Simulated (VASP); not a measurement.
Computed with optB88-vdW, VASP's PBE PAW potentials (set 64) (plane waves; VASP 6.6.1).

A VASP calculation is set up with these files.

**POSCAR**
```
Mg
1.0
  1.6001709510  -2.7715778376   0.0000000000
  1.6001709510   2.7715778376   0.0000000000
  0.0000000000   0.0000000000   5.0929058522
Mg
2
Cartesian
  1.6001709510   0.9238611269   1.2732264631
  1.6001709510  -0.9238611269   3.8196793892
```

KPOINTS:
```
kpoints
0
G
  12 12 7
0 0 0
```

**INCAR**
```
AGGAC=0.0
LWAVE=.FALSE.
LASPH=.TRUE.
SYSTEM=Mg
ALGO=Normal
ISMEAR=1   ! Methfessel-Paxton
EDIFF=1E-6   ! SCF stop (eV)
IBRION=2
PARAM1=0.1833333333
ENCUT=520
ISIF=3   ! ions, shape and volume
LCHARG=.FALSE.
NELM=100   ! most electronic steps
PREC=Accurate
NSW=60
PARAM2=0.22
SIGMA=0.1   ! width (eV)
EDIFFG=-0.01   ! ionic stop
LUSE_VDW=.TRUE.
GGA=BO
LREAL=.FALSE.   ! projection in real space or not
```

POTCAR, in this order: Mg (PBE.64 set). Program: vasp_std.

Output

### OSZICAR
```
       N       E                     dE             d eps       ncg     rms          rms(c)
DAV:   1     0.322447095960E+01    0.32245E+01   -0.13501E+03   912   0.480E+02
DAV:   2     0.186838328401E+00   -0.30376E+01   -0.29628E+01  1212   0.296E+01
DAV:   3     0.163622598399E+00   -0.23216E-01   -0.22628E-01  1290   0.327E+00
DAV:   4     0.163546758565E+00   -0.75840E-04   -0.75833E-04  1314   0.149E-01
DAV:   5     0.163546599103E+00   -0.15946E-06   -0.15950E-06  1284   0.633E-03    0.849E-01
DAV:   6     0.151462289289E+00   -0.12084E-01   -0.47498E-03  1116   0.575E-01    0.562E-01
DAV:   7     0.140174179444E+00   -0.11288E-01   -0.20070E-02   984   0.126E+00    0.444E-02
DAV:   8     0.140117101852E+00   -0.57078E-04   -0.12960E-04  1218   0.110E-01    0.103E-02
DAV:   9     0.140109156529E+00   -0.79453E-05   -0.84285E-06  1218   0.316E-02    0.265E-03
DAV:  10     0.140108417103E+00   -0.73943E-06   -0.11654E-06  1002   0.114E-02
   1 F= 0.14010842E+00 E0= 0.13984210E+00  d E =0.140108E+00
```

### OUTCAR
```
------------------------ aborting loop because EDIFF is reached ----------------------------------------
  FORCE on cell =-STRESS in cart. coord.  units (eV):
  Direction    XX          YY          ZZ          XY          YZ          ZX
  --------------------------------------------------------------------------------------
  Total        0.0015464      0.0015464      0.0030855      0.0000000      0.0000000     -0.0000000
  in kB        0.0548442      0.0548442      0.1094326      0.0000000      0.0000000     -0.0000000
  external PRESSURE =       0.0730403 kB  Pullay stress =       0.0000000 kB
  volume of cell :       45.17
      direct lattice vectors                 reciprocal lattice vectors
     1.600170951 -2.771577838  0.000000000     0.312466615 -0.180402655  0.000000000
     1.600170951  2.771577838  0.000000000     0.312466615  0.180402655  0.000000000
     0.000000000  0.000000000  5.092905852     0.000000000  0.000000000  0.196351558
 POSITION                                       TOTAL-FORCE (eV/Angst)
 -----------------------------------------------------------------------------------
      1.60017      0.92386      1.27323        -0.000000      0.000000      0.000000
      1.60017     -0.92386      3.81968         0.000000     -0.000000      0.000000
 -----------------------------------------------------------------------------------
    total drift:                               -0.000001     -0.000006      0.000001
  FREE ENERGIE OF THE ION-ELECTRON SYSTEM (eV)
  ---------------------------------------------------
  free  energy   TOTEN  =         0.1401084171 eV

  energy  without entropy=        0.1393094761  energy(sigma->0) =        0.13984210

 reached required accuracy - stopping structural energy minimisation
```
(Selected blocks of OUTCAR.)

The compound is Mg in the hcp structure. It was relaxed first. The start is the result of an earlier pass.
